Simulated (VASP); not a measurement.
Calculation: vdW-DF-cx, VASP's PBE PAW potentials (set 64) (plane waves; VASP).

VASP input:

### INCAR
```
SYSTEM = MoSe2
PREC = Accurate
ENCUT = 520
EDIFF = 1E-7
NELM = 100
ALGO = Normal
LREAL = .FALSE.
LASPH = .TRUE.
ISMEAR = 0
SIGMA = 0.05
GGA = CX
LUSE_VDW = .TRUE.
AGGAC = 0.0
LMAXMIX = 4
LWAVE = .FALSE.
LCHARG = .FALSE.
LORBIT = 11
ICHARG = 11
```

File POSCAR:
```
MoSe2
1
    1.6407605851    -2.8418811147     0.0000000000
    1.6407605851     2.8418811147     0.0000000000
    0.0000000000     0.0000000000    12.9792835506
Mo Se
2 4
Direct
  0.3333330000   0.6666670000   0.2500000000
  0.6666670000   0.3333330000   0.7500000000
  0.3333330000   0.6666670000   0.8791250114
  0.6666670000   0.3333330000   0.3791250114
  0.6666670000   0.3333330000   0.1208749886
  0.3333330000   0.6666670000   0.6208749886
```

**KPOINTS**
```
k-points along high-symmetry lines
10
Line-mode
Reciprocal
  0.000000   0.000000   0.000000 ! GAMMA
 -0.000000   0.500000   0.000000 ! M

 -0.000000   0.500000   0.000000 ! M
 -0.333333   0.666667   0.000000 ! K

 -0.333333   0.666667   0.000000 ! K
  0.000000   0.000000   0.000000 ! GAMMA

  0.000000   0.000000   0.000000 ! GAMMA
  0.000000   0.000000   0.500000 ! A

  0.000000   0.000000   0.500000 ! A
 -0.000000   0.500000   0.500000 ! L

 -0.000000   0.500000   0.500000 ! L
 -0.333333   0.666667   0.500000 ! H

 -0.333333   0.666667   0.500000 ! H
  0.000000   0.000000   0.500000 ! A

 -0.000000   0.500000   0.500000 ! L
 -0.000000   0.500000   0.000000 ! M

 -0.333333   0.666667   0.500000 ! H
 -0.333333   0.666667   0.000000 ! K
```

POTCAR, in this order: Mo_sv Se (PBE.64 set). Program: vasp_std. Read from the step before: CHGCAR.

What VASP printed:

**OSZICAR**
```
       N       E                     dE             d eps       ncg     rms          rms(c)
DAV:   1     0.455470710876E+03    0.45547E+03   -0.29298E+04  6356   0.156E+03
DAV:   2    -0.337685174607E+01   -0.45885E+03   -0.44884E+03  7002   0.384E+02
DAV:   3    -0.274353523894E+02   -0.24059E+02   -0.23659E+02  7162   0.737E+01
DAV:   4    -0.280043074703E+02   -0.56896E+00   -0.56727E+00  6838   0.106E+01
DAV:   5    -0.280180549583E+02   -0.13747E-01   -0.13739E-01  7487   0.148E+00
DAV:   6    -0.280183212173E+02   -0.26626E-03   -0.26619E-03  6873   0.194E-01
DAV:   7    -0.280183292324E+02   -0.80151E-05   -0.80144E-05  7617   0.273E-02
DAV:   8    -0.280183294017E+02   -0.16929E-06   -0.16925E-06  6165   0.387E-03
DAV:   9    -0.280183294079E+02   -0.61846E-08   -0.62371E-08  4666   0.755E-04
   1 F= -.28018329E+02 E0= -.28018329E+02  d E =-.736796E-25
```

### OUTCAR
```
 val. band max:        6.2976542680   @ k =   0.0000   0.0000   0.0000

 cond. band min:       7.1090797203   @ k =  -0.1852   0.3704   0.0000



 k-point     1 :       0.0000    0.0000    0.0000
  band No.  band energies     occupation
      1     -54.7657      2.00000
      2     -54.7657      2.00000
      3     -28.9706      2.00000
      4     -28.9706      2.00000
      5     -28.7684      2.00000
      6     -28.7684      2.00000
      7     -28.7684      2.00000
      8     -28.7684      2.00000
      9      -8.4885      2.00000
     10      -8.1940      2.00000
     11      -7.5641      2.00000
     12      -7.1262      2.00000
     13      -0.1243      2.00000
     14       1.0185      2.00000
     15       2.9029      2.00000
     16       3.8524      2.00000
     17       3.8525      2.00000
     18       3.8681      2.00000
     19       3.8681      2.00000
     20       4.8417      2.00000
     21       4.8418      2.00000
     22       4.8886      2.00000
     23       4.8887      2.00000
     24       5.1821      2.00000
     25       5.5060      2.00000
     26       6.2977      2.00000
     27       8.8388      0.00000
     28       8.8406      0.00000
     29       8.9089      0.00000
     30       8.9120      0.00000
     31       8.9976      0.00000

 k-point     2 :       0.0000    0.0556    0.0000
  band No.  band energies     occupation
      1     -54.7649      2.00000
      2     -54.7649      2.00000
      3     -28.9689      2.00000
      4     -28.9689      2.00000
      5     -28.7768      2.00000
      6     -28.7768      2.00000
      7     -28.7703      2.00000
      8     -28.7703      2.00000
      9      -8.4446      2.00000
     10      -8.1509      2.00000
     11      -7.5375      2.00000
     12      -7.1044      2.00000
     13      -0.0697      2.00000
     14       1.0725      2.00000
     15       2.8535      2.00000
     16       3.7344      2.00000
     17       3.7553      2.00000
     18       3.8949      2.00000
...
```

The density is held fixed in this step, so its total energy and stress have no physical meaning.

The compound is MoSe2 in the 2H layered structure. It was relaxed first.
